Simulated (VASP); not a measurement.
Here is the system:

```yaml
crystal:
  lattice:
    - [1.51105, -2.61721, 0.00000]
    - [1.51105, 2.61721, 0.00000]
    - [0.00000, 0.00000, 3.31306]
  atoms:
    - { symbol: Al, position: [0.00000, 0.00000, 0.00000] }
    - { symbol: B, position: [0.33333, 0.66667, 0.50000] }
    - { symbol: B, position: [0.66667, 0.33333, 0.50000] }
```

The numbers are results of RPBE GGA, VASP's PBE PAW potentials (set 64) (plane waves; VASP), not measurements. Settings: 520 eV cut-off, Gaussian smearing of 0.050 eV, potentials Al B.

Give the energies of bands 2 to 7 at the high-symmetry points, in eV from the Fermi level.

```tsv
band	Γ	M	K	A	L	H
2	-5.25	-11.01	-9.92	-11.24	-9.55	-8.40
3	-1.58	-4.60	-9.23	-0.96	-6.86	-8.04
4	-1.58	-1.50	0.18	-0.96	-5.08	-5.18
5	-0.90	0.92	0.18	4.46	-3.93	-5.18
6	3.36	1.27	4.00	4.46	3.52	-1.69
7	3.36	3.04	4.00	6.38	4.69	8.79
```

It has no gap at this level: it comes out as a metal or semimetal.

The compound is AlB2 in the AlB2 type structure. It was relaxed first. The electron count is odd and the run is not spin-polarised, which forces a metal.
